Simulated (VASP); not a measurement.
VASP runs on Li3Au (space group Fm-3m) share one base input (PBEsol GGA, plane waves, VASP's PBE PAW potentials (set 64)) and change the settings named in each case.

**KPOINTS**
```
Automatic mesh
0
Gamma
12 12 12
0 0 0
```

### POSCAR
```
Li3Au
1
    0.0000000000     3.1067250000     3.1067250000
    3.1067250000     0.0000000000     3.1067250000
    3.1067250000     3.1067250000     0.0000000000
Li Au
3 1
Direct
  0.2500000000   0.2500000000   0.2500000000
  0.7500000000   0.7500000000   0.7500000000
  0.5000000000   0.5000000000   0.5000000000
  0.0000000000   0.0000000000   0.0000000000
```

### INCAR
```
# general
SYSTEM  = Li3Au
PREC    = Accurate
ENCUT   = 400
LREAL   = .FALSE.
LASPH   = .TRUE.

# electronic loop
EDIFF   = 1E-6
NELM    = 100
ALGO    = Normal
LMAXMIX = 6

# smearing
ISMEAR  = -1
SIGMA   = 0.05

# functional
GGA     = PS

# ions
ISIF    = 2

# output
LWAVE   = .FALSE.
LCHARG  = .FALSE.
```

POTCAR, in this order: Li_sv Au (PBE.64 set). Program: vasp_std.

Task: The input is changed, and against the base run the pressure drops by 0.35 GPa. What was changed between the two runs?
A) KPOINTS 1×1×1 Γ-centred mesh
B) GGA removed, POTCAR Li_sv Au (LDA.64 set)
C) GGA_COMPAT = .FALSE., LNONCOLLINEAR = .TRUE., LSORBIT = .TRUE., MAGMOM = 0.0 0.0 0.0 0.0 0.0 0.0 0.0 0.0 0.0 0.0 0.0 0.0, program vasp_ncl

Result: C, GGA_COMPAT = .FALSE., LNONCOLLINEAR = .TRUE., LSORBIT = .TRUE., MAGMOM = 0.0 0.0 0.0 0.0 0.0 0.0 0.0 0.0 0.0 0.0 0.0 0.0, program vasp_ncl

At this cut-off the stress carries a Pulay error, which pulls relaxed volumes low.

The structure comes from a computed database's Li3Au entry; how it stands against other phases isn't given here. The cell was not relaxed at this level, and it may have been scaled.
